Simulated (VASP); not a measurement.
These are PBE GGA, VASP's PBE PAW potentials (set 64) (plane waves; VASP) values and carry that method's errors.

A VASP calculation is set up with these files.

**POSCAR**
```
SnTe
1
    0.0000000000     3.1061600326     3.2022268377
    3.1061600326     0.0000000000     3.2022268377
    3.1061600326     3.1061600326     0.0000000000
Sn Te
1 1
Direct
  0.0000000000   0.0000000000   0.0000000000
  0.5000000000   0.5000000000   0.5000000000
```

KPOINTS:
```
Automatic mesh
0
gamma
8 8 8
```

### INCAR
```
# general
SYSTEM =SnTe
PREC   =Accurate
ENCUT  =480
LREAL  =.False.
LASPH  =.True.

# electronic loop
EDIFF  =1E-7
NELM   =100
ALGO   =Normal
LMAXMIX=4

# smearing
ISMEAR =0
SIGMA  =0.05

# functional
GGA    =PE

# ions
ISIF   =2

# output
LWAVE  =.False.
LCHARG =.False.
```

POTCAR, in this order: Sn_d Te (PBE.64 set). Program: vasp_std.

**Question.** What will the output report for the number of irreducible k-points (NKPTS), number of bands (NBANDS), largest plane-wave count, number of space-group operations, FFT grid (NGX, NGY, NGZ)?

**Answer.** 
The number of irreducible k-points (NKPTS) is 59, the number of bands (NBANDS) is 14 and the largest plane-wave count comes out as 1488. The number of space-group operations is 16 and the FFT grid (NGX, NGY, NGZ) comes out as 32 × 32 × 32.

The compound is SnTe in the rock salt structure, which distorts at low temperature. This cell was strained or had an atom moved on purpose.
